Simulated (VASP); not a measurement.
A convergence study with VASP on CsBr (CsCl type): a few settings are varied, all else stays as given below, so the limit is that of these other settings. The cell's lengths are 1 % over those of the tabulated start and one atom is moved, so it is off equilibrium.

```
CsBr
1.0
    4.33290     0.00000     0.00000
    0.00000     4.33290     0.00000
    0.00000     0.00000     4.33290
Cs Br
1 1
Direct
  0.00000   0.00000   0.00000
  0.51399   0.50000   0.50000
```

Level of theory: PBE GGA, VASP's PBE PAW potentials (set 64) (plane waves; VASP). The last row used: 900 eV cut-off, 5×5×5 Γ-centred mesh, Gaussian smearing of 0.050 eV, potentials Cs_sv Br.

Unless said otherwise, spin-orbit coupling is left out, though it shifts the bands of the heavy elements here. Gaps are read on the run's mesh, which can miss a band edge. Energies of different potentials or hybrids have different zeros.

```json
[
 {"setting": "ENCUT = 300", "E (eV/atom)": "-3.0085", "pressure (GPa)": "0.55", "gap on the mesh (eV)": "4.399", "plane waves": "972"},
 {"setting": "ENCUT = 400", "E (eV/atom)": "-3.0082", "pressure (GPa)": "0.56", "gap on the mesh (eV)": "4.400", "plane waves": "1484"},
 {"setting": "ENCUT = 520", "E (eV/atom)": "-3.0084", "pressure (GPa)": "0.59", "gap on the mesh (eV)": "4.401", "plane waves": "2221"},
 {"setting": "ENCUT = 700", "E (eV/atom)": "-3.0083", "pressure (GPa)": "0.59", "gap on the mesh (eV)": "4.401", "plane waves": "3446"},
 {"setting": "ENCUT = 900", "E (eV/atom)": "-3.0082", "pressure (GPa)": "0.59", "gap on the mesh (eV)": "4.401", "plane waves": "5001"}
]
```

From 300 to 900 eV the energy per atom changes only in the fourth decimal, and not steadily. The pressure settles to the digits shown from 520 eV on.

Left out are rungs that failed or repeat a setting and relaxations that didn't move; long series are thinned to 24 rows.

The compound is CsBr in the CsCl type structure. The cell was not relaxed at this level, it is distorted from the ideal structure.
